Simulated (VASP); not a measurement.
**TePb: what each functional gives for the gap**

Aim: the gap of TePb on one structure at many levels of theory. The starting structure is a measured crystal structure from the Crystallography Open Database. Cell and atoms stay as given. Meshes and data sets differ where the inputs say so.

Main program and level: VASP 6.6.1; Kohn-Sham DFT with plane waves and PAW; 9 levels of theory, named at each step.

## (1) The starting structure

The structure is cubic, space group Fm-3m (No. 225). Conventional cell: a = 6.462 Å, b = 6.462 Å, c = 6.462 Å, α = 90.00°, β = 90.00°, γ = 90.00°. Nearest to Pb lie 6 Te at 3.23 Å. Nearest to Te lie 6 Pb at 3.23 Å. Farther neighbours and most contacts between anions are not listed.

Structure file:

```xyz
2
Lattice="0.0000 3.2310 3.2310 3.2310 0.0000 3.2310 3.2310 3.2310 0.0000" Properties=species:S:1:pos:R:3 pbc="T T T"
Pb    0.0000    0.0000    0.0000
Te    3.2310    3.2310    3.2310
```

## (2) Bands with LDA

LDA, the lowest rung, knows the local density alone.

Input file INCAR:

```
SYSTEM = TePb
PREC = Accurate
ENCUT = 350
EDIFF = 1E-06
NELM = 100
ISMEAR = 0
SIGMA = 0.03
LREAL = .FALSE.
ALGO = Normal
GGA = CA
NBANDS = 22
LORBIT = 11
LWAVE = .FALSE.
LCHARG = .FALSE.
KPAR = 4
```

Input file POSCAR:

```
TePb
1.0
    0.0000000000      3.2310000000      3.2310000000
    3.2310000000      0.0000000000      3.2310000000
    3.2310000000      3.2310000000      0.0000000000
Pb Te
1 1
Direct
    0.0000000000      0.0000000000      0.0000000000
    0.5000000000      0.5000000000      0.5000000000
```

Input file KPOINTS:

```
Automatic mesh
0
Gamma
6 6 6
0 0 0
```

Input file KPOINTS_OPT:

```
Line mode
10
Line-mode
Reciprocal
  0.00000000   0.00000000   0.00000000 GAMMA
  0.50000000   0.00000000   0.50000000 X

  0.50000000   0.00000000   0.50000000 X
  0.50000000   0.25000000   0.75000000 W

  0.50000000   0.25000000   0.75000000 W
  0.37500000   0.37500000   0.75000000 K

  0.37500000   0.37500000   0.75000000 K
  0.00000000   0.00000000   0.00000000 GAMMA

  0.00000000   0.00000000   0.00000000 GAMMA
  0.50000000   0.50000000   0.50000000 L

  0.50000000   0.50000000   0.50000000 L
  0.62500000   0.25000000   0.62500000 U

  0.62500000   0.25000000   0.62500000 U
  0.50000000   0.25000000   0.75000000 W

  0.50000000   0.25000000   0.75000000 W
  0.50000000   0.50000000   0.50000000 L

  0.50000000   0.50000000   0.50000000 L
  0.37500000   0.37500000   0.75000000 K

  0.62500000   0.25000000   0.62500000 U
  0.50000000   0.00000000   0.50000000 X
```

Potentials, in the order of the species: Pb_d and Te (LDA family, release 64).

Launch:

```sh
> mpirun -np 4 vasp_std
```

Log:

```text
[banner, memory and clock lines left out]
running    4 mpi-ranks, on    1 nodes
 distrk:  each k-point on    1 cores,    4 groups
 distr:  one band on    1 cores,    1 groups

 POSCAR found type information on POSCAR PbTe
 POSCAR found :  2 types and       2 ions
 LDA part: xc-table for (Slater(with rela. corr.)+CA(PZ))
 , standard interpolation
 POSCAR, INCAR and KPOINTS ok, starting setup
 FFT: planning ... GRIDC
 FFT: planning ... GRID_SOFT
 FFT: planning ... GRID
 WAVECAR not read
 entering main loop
       N       E                     dE             d eps       ncg     rms          rms(c)
DAV:   1     0.143083558352E+03    0.14308E+03   -0.70503E+03   718   0.645E+02
DAV:   2     0.116926273602E+01   -0.14191E+03   -0.13489E+03   766   0.214E+02
DAV:   3    -0.862294383998E+01   -0.97922E+01   -0.97389E+01   882   0.641E+01
DAV:   4    -0.887962117015E+01   -0.25668E+00   -0.25658E+00   864   0.113E+01
DAV:   5    -0.889125038709E+01   -0.11629E-01   -0.11629E-01  1010   0.225E+00    0.337E+00
DAV:   6    -0.877046653092E+01    0.12078E+00   -0.20993E-01  1052   0.278E+00    0.206E+00
DAV:   7    -0.876253441911E+01    0.79321E-02   -0.59360E-02   960   0.951E-01    0.918E-01
DAV:   8    -0.876198035429E+01    0.55406E-03   -0.68912E-03   928   0.678E-01    0.132E-01
DAV:   9    -0.876183526460E+01    0.14509E-03   -0.11938E-03  1058   0.283E-01    0.552E-02
DAV:  10    -0.876182710396E+01    0.81606E-05   -0.71953E-05   884   0.500E-02    0.253E-02
DAV:  11    -0.876182435787E+01    0.27461E-05   -0.26746E-05   984   0.308E-02    0.105E-02
DAV:  12    -0.876182457600E+01   -0.21813E-06   -0.24752E-06   814   0.952E-03
   1 F= -.87618246E+01 E0= -.87618246E+01  d E =-.610010E-29
 Start KPOINTS_OPT (optional k-point list driver)
k-point batch [1-16\100]
       N       E                     dE             ncg
DAV:   1     0.676675073053E+03   -0.50965E+04      720
DAV:   2    -0.159763539246E+04   -0.22743E+04      778
DAV:   3    -0.174842549698E+04   -0.15079E+03      930
DAV:   4    -0.175208930447E+04   -0.36638E+01      854
DAV:   5    -0.175229212001E+04   -0.20282E+00     1018
DAV:   6    -0.175230126005E+04   -0.91400E-02      964
DAV:   7    -0.175230132422E+04   -0.64170E-04     1004
DAV:   8    -0.175230132510E+04   -0.87913E-06      702
[...]
k-point batch [97-100\100]
       N       E                     dE             ncg
DAV:   1     0.638451322139E+04   -0.17887E+04      176
DAV:   2     0.580756467688E+04   -0.57695E+03      182
DAV:   3     0.576789692511E+04   -0.39668E+02      234
DAV:   4     0.576694435949E+04   -0.95257E+00      214
DAV:   5     0.576690563804E+04   -0.38721E-01      254
DAV:   6     0.576690387589E+04   -0.17622E-02      238
DAV:   7     0.576690386672E+04   -0.91745E-05      248
DAV:   8     0.576690386660E+04   -0.12031E-06      182
```

Wall time 10 s (4 MPI ranks of AMD EPYC 9R14 (Zen 4), shared host); peak memory 0.51 GiB; 38 s of CPU time.

The logs omit lines about the potential files and the build; timing stands in the text.

From OUTCAR (step 2):

```text
ion  position               nearest neighbor table
   1  0.000  0.000  0.000-   2 3.23   2 3.23   2 3.23   2 3.23   2 3.23   2 3.23
   2  0.500  0.500  0.500-   1 3.23   1 3.23   1 3.23   1 3.23   1 3.23   1 3.23

  LATTYP: Found a face centered cubic cell.
 ALAT       =     6.4620000000

 Subroutine GETGRP returns: Found 48 space group operations
 (whereof 48 operations were pure point group operations)

The static configuration has the point symmetry O_h .

 Found     16 irreducible k-points:

   k-points           NKPTS =     16   k-points in BZ     NKDIM =     16   number of bands    NBANDS=     22

   dimension x,y,z NGX =    28 NGY =   28 NGZ =   28
   dimension x,y,z NGXF=    56 NGYF=   56 NGZF=   56

   ENCUT  =  350.0 eV  25.72 Ry    5.07 a.u.   6.97  6.97  6.97*2*pi/ulx,y,z

   NELECT =      20.0000    total number of electrons

 k-points in reciprocal lattice and weights: Automatic mesh
   0.00000000  0.00000000  0.00000000       0.005
   0.16666667  0.00000000  0.00000000       0.037
   0.33333333  0.00000000  0.00000000       0.037
   0.50000000  0.00000000  0.00000000       0.019
   0.16666667  0.16666667  0.00000000       0.028
   0.33333333  0.16666667  0.00000000       0.111
   0.50000000  0.16666667  0.00000000       0.111
  -0.33333333  0.16666667  0.00000000       0.111
  -0.16666667  0.16666667  0.00000000       0.056
[...]
-0.33333333  0.33333333  0.16666667       0.111
  -0.33333333  0.50000000  0.16666667       0.056

 average (electrostatic) potential at core
       1 -91.7439       2 -89.1611

 E-fermi :   5.6422

 k-point     1 :       0.0000    0.0000    0.0000
  band No.  band energies     occupation
    ...
      6      -6.6407      2.00000
      7      -0.2611      2.00000
      8       4.0699      2.00000
      9       4.0699      2.00000
     10       4.0699      2.00000
     11       9.4021      0.00000
     12       9.4021      0.00000
     13       9.4021      0.00000
     14      11.1951      0.00000
     15      11.1951      0.00000
    ...

 k-point     2 :       0.1667    0.0000    0.0000
  band No.  band energies     occupation
    ...
      6      -6.4044      2.00000
      7      -0.9779      2.00000
      8       4.1435      2.00000
      9       4.1435      2.00000
     10       4.4489      2.00000
     11       8.2306      0.00000
     12       8.4844      0.00000
     13       8.4844      0.00000
     14      11.0199      0.00000
     15      11.6993      0.00000
    ...

 k-point     3 :       0.3333    0.0000    0.0000
  band No.  band energies     occupation
    ...
      6      -5.7593      2.00000
      7      -2.3623      2.00000
      8       4.3642      2.00000
      9       4.3642      2.00000
     10       5.0160      2.00000
     11       6.7932      0.00000
     12       7.2022      0.00000
     13       7.2022      0.00000
     14      11.9494      0.00000
     15      13.0527      0.00000
    ...

  Total       -0.7918504     -0.7918504     -0.7918504     -0.0000000     -0.0000000      0.0000000
  in kB      -18.8067115    -18.8067115    -18.8067115     -0.0000000     -0.0000000      0.0000000
  external PRESSURE =     -18.8067115 kB  Pullay stress =       0.0000000 kB

  energy-cutoff  :      350.00
  volume of cell :       67.46
      direct lattice vectors                 reciprocal lattice vectors
     0.000000000  3.231000000  3.231000000    -0.154750851  0.154750851  0.154750851
     3.231000000  0.000000000  3.231000000     0.154750851 -0.154750851  0.154750851
     3.231000000  3.231000000  0.000000000     0.154750851  0.154750851 -0.154750851

 POSITION                                       TOTAL-FORCE (eV/Angst)
 -----------------------------------------------------------------------------------
      0.00000      0.00000      0.00000        -0.000000      0.000000     -0.000000
      3.23100      3.23100      3.23100         0.000000     -0.000000      0.000000
 -----------------------------------------------------------------------------------
    total drift:                               -0.000000      0.000000      0.000000

  FREE ENERGIE OF THE ION-ELECTRON SYSTEM (eV)
  ---------------------------------------------------
  free  energy   TOTEN  =        -8.7618245760 eV

  energy  without entropy=       -8.7618245760  energy(sigma->0) =       -8.76182458

 total charge
# of ion       s       p       d       tot
------------------------------------------
    1        1.456   0.596   9.826  11.878
    2        1.383   1.994   0.019   3.397
--------------------------------------------------
tot          2.839   2.590   9.846  15.275

[... 3 further parts left out ...]
```

Spin-orbit coupling is off here; with elements this heavy it can split and shift levels by tenths of an eV, and by up to about 1 eV where a band edge is a 6p state.

LDA gives a direct gap of 0.636 eV.

## (3) Bands with PBE

PBE, the usual starting point, adds the gradient of the density.

INCAR, as its differences from that of step 2:

```diff
@@ -9,3 +9,3 @@
 ALGO = Normal
-GGA = CA
+GGA = PE
 NBANDS = 22
```

POSCAR is that of step 2.

KPOINTS is that of step 2.

KPOINTS_OPT is that of step 2.

The projector-augmented-wave data sets are Pb_d and Te (PBE family, release 64).

Launch:

```sh
> mpirun -np 4 vasp_std
```

Log:

```text
[banner, memory and clock lines left out]
running    4 mpi-ranks, on    1 nodes
[...]
LDA part: xc-table for (Slater+PW92), standard interpolation
 POSCAR, INCAR and KPOINTS ok, starting setup
[...]
entering main loop
       N       E                     dE             d eps       ncg     rms          rms(c)
DAV:   1     0.143426050567E+03    0.14343E+03   -0.70646E+03   726   0.647E+02
DAV:   2     0.235139570117E+01   -0.14107E+03   -0.13398E+03   760   0.215E+02
DAV:   3    -0.736188800025E+01   -0.97133E+01   -0.96612E+01   882   0.640E+01
DAV:   4    -0.761075398391E+01   -0.24887E+00   -0.24877E+00   864   0.112E+01
[...]
DAV:  10    -0.750026854537E+01   -0.50745E-04   -0.13292E-04   830   0.611E-02    0.213E-02
DAV:  11    -0.750027329316E+01   -0.47478E-05   -0.45891E-05   982   0.514E-02    0.184E-02
DAV:  12    -0.750027257990E+01    0.71327E-06   -0.45316E-06   824   0.973E-03
   1 F= -.75002726E+01 E0= -.75002726E+01  d E =-.928708E-26
 Start KPOINTS_OPT (optional k-point list driver)
k-point batch [1-16\100]
       N       E                     dE             ncg
DAV:   1     0.729331459118E+03   -0.50439E+04      720
DAV:   2    -0.153558659172E+04   -0.22649E+04      778
DAV:   3    -0.168606505053E+04   -0.15048E+03      930
DAV:   4    -0.168966995207E+04   -0.36049E+01      860
DAV:   5    -0.168986472141E+04   -0.19477E+00      996
DAV:   6    -0.168987406457E+04   -0.93432E-02      986
DAV:   7    -0.168987412779E+04   -0.63214E-04      976
DAV:   8    -0.168987412867E+04   -0.88324E-06      706
[...]
k-point batch [97-100\100]
       N       E                     dE             ncg
DAV:   1     0.639711519585E+04   -0.17761E+04      176
DAV:   2     0.582300162901E+04   -0.57411E+03      182
DAV:   3     0.578357074164E+04   -0.39431E+02      234
DAV:   4     0.578262872667E+04   -0.94201E+00      214
DAV:   5     0.578259006730E+04   -0.38659E-01      254
DAV:   6     0.578258899928E+04   -0.10680E-02      230
DAV:   7     0.578258899122E+04   -0.80560E-05      262
DAV:   8     0.578258899113E+04   -0.98499E-07      188
```

The job ended after 11 s (4 MPI ranks; peak memory 0.55 GiB).

From OUTCAR (step 3):

```text
  Total        0.7786627      0.7786627      0.7786627      0.0000000      0.0000000      0.0000000
  in kB       18.4934996     18.4934996     18.4934996      0.0000000      0.0000000      0.0000000
  external PRESSURE =      18.4934996 kB  Pullay stress =       0.0000000 kB

 POSITION                                       TOTAL-FORCE (eV/Angst)
 -----------------------------------------------------------------------------------
      0.00000      0.00000      0.00000         0.000000     -0.000000     -0.000000
      3.23100      3.23100      3.23100        -0.000000      0.000000      0.000000
 -----------------------------------------------------------------------------------
    total drift:                               -0.000000      0.000000      0.000000

  FREE ENERGIE OF THE ION-ELECTRON SYSTEM (eV)
  ---------------------------------------------------
  free  energy   TOTEN  =        -7.5002725799 eV

  energy  without entropy=       -7.5002725799  energy(sigma->0) =       -7.50027258

[... 2 parts as in an earlier step ...]

[... 1 further part left out ...]
[key lines of the parts left out:]
E-fermi :   5.8412
```

PBE gives a direct gap of 0.735 eV. The least gap is +0.099 eV from that of LDA.

## (4) Bands with r2SCAN

r2SCAN adds the kinetic-energy density, costs more than a GGA and is run with LASPH.

INCAR, as its differences from that of step 3:

```diff
@@ -9,3 +9,4 @@
 ALGO = Normal
-GGA = PE
+METAGGA = R2SCAN
+LASPH = .TRUE.
 NBANDS = 22
```

POSCAR is that of step 3.

KPOINTS is that of step 3.

KPOINTS_OPT is that of step 3.

Launch:

```sh
> mpirun -np 4 vasp_std
```

Log:

```text
[banner, memory and clock lines left out]
running    4 mpi-ranks, on    1 nodes
[...]
|                                                                             |
|               ----> ADVICE to this user running VASP <----                  |
|                                                                             |
|     You enforced a specific xc type in the INCAR file but a different       |
|     [... a line on the potential file left out ...]
|     I HOPE YOU KNOW WHAT YOU ARE DOING!                                     |
|                                                                             |

 LDA part: xc-table for (None), standard interpolation
 POSCAR, INCAR and KPOINTS ok, starting setup
[...]
entering main loop
       N       E                     dE             d eps       ncg     rms          rms(c)
DAV:   1     0.682357920259E+02    0.68236E+02   -0.72189E+03   726   0.663E+02
DAV:   2    -0.769976766090E+02   -0.14523E+03   -0.13794E+03   760   0.220E+02
[...]
DAV:  16    -0.826920345322E+02   -0.18812E-05   -0.10870E-06   666   0.756E-03    0.255E-02
DAV:  17    -0.826920351612E+02   -0.62894E-06   -0.68273E-07   688   0.489E-03
   1 F= -.82692035E+02 E0= -.82692035E+02  d E =-.109090E-10
 Start KPOINTS_OPT (optional k-point list driver)
k-point batch [1-16\100]
       N       E                     dE             ncg
DAV:   1     0.677732475646E+03   -0.50955E+04      712
DAV:   2    -0.170210922462E+04   -0.23798E+04      778
DAV:   3    -0.186036124395E+04   -0.15825E+03      924
DAV:   4    -0.186411754505E+04   -0.37563E+01      836
DAV:   5    -0.186432001545E+04   -0.20247E+00     1016
DAV:   6    -0.186432729353E+04   -0.72781E-02      940
DAV:   7    -0.186432735760E+04   -0.64070E-04     1014
DAV:   8    -0.186432735832E+04   -0.71453E-06      672
[...]
k-point batch [97-100\100]
       N       E                     dE             ncg
DAV:   1     0.637512524553E+04   -0.17981E+04      176
DAV:   2     0.578056195514E+04   -0.59456E+03      188
DAV:   3     0.573945919277E+04   -0.41103E+02      240
DAV:   4     0.573849716162E+04   -0.96203E+00      206
DAV:   5     0.573844991995E+04   -0.47242E-01      262
DAV:   6     0.573844913503E+04   -0.78492E-03      222
DAV:   7     0.573844912623E+04   -0.88006E-05      262
DAV:   8     0.573844912615E+04   -0.74529E-07      196
```

Wall time 47 s (4 MPI ranks); peak memory 0.57 GiB.

OUTCAR, selected parts (step 4):

```text
  Total        0.5570869      0.5570869      0.5570869      0.0000000     -0.0000000      0.0000000
  in kB       13.2309999     13.2309999     13.2309999      0.0000000     -0.0000000      0.0000000
  external PRESSURE =      13.2309999 kB  Pullay stress =       0.0000000 kB

 POSITION                                       TOTAL-FORCE (eV/Angst)
 -----------------------------------------------------------------------------------
      0.00000      0.00000      0.00000        -0.000000     -0.000000     -0.000000
      3.23100      3.23100      3.23100         0.000000      0.000000      0.000000
 -----------------------------------------------------------------------------------
    total drift:                               -0.000000      0.000000      0.000000

  FREE ENERGIE OF THE ION-ELECTRON SYSTEM (eV)
  ---------------------------------------------------
  free  energy   TOTEN  =       -82.6920351612 eV

  energy  without entropy=      -82.6920351611  energy(sigma->0) =      -82.69203516

[... 2 parts as in an earlier step ...]

[... 1 further part left out ...]
[key lines of the parts left out:]
E-fermi :   5.6437
```

r2SCAN gives a direct gap of 1.020 eV. The least gap is +0.384 eV from that of LDA.

(Continued in part 2 of 3.)

[Lines on the potential files, build, host, timing and source positions are cut from VASP's logs without a mark.]

[Logs are printed without paths, hosts, clocks, repeated set-up lines and the standing remarks that a program may print on its own settings, such as how far it seeks lower states.]

[Hosts, paths, dates, database ids (printed as entryN), source tags and the programs' standing remarks are cut or masked in the printed files.]
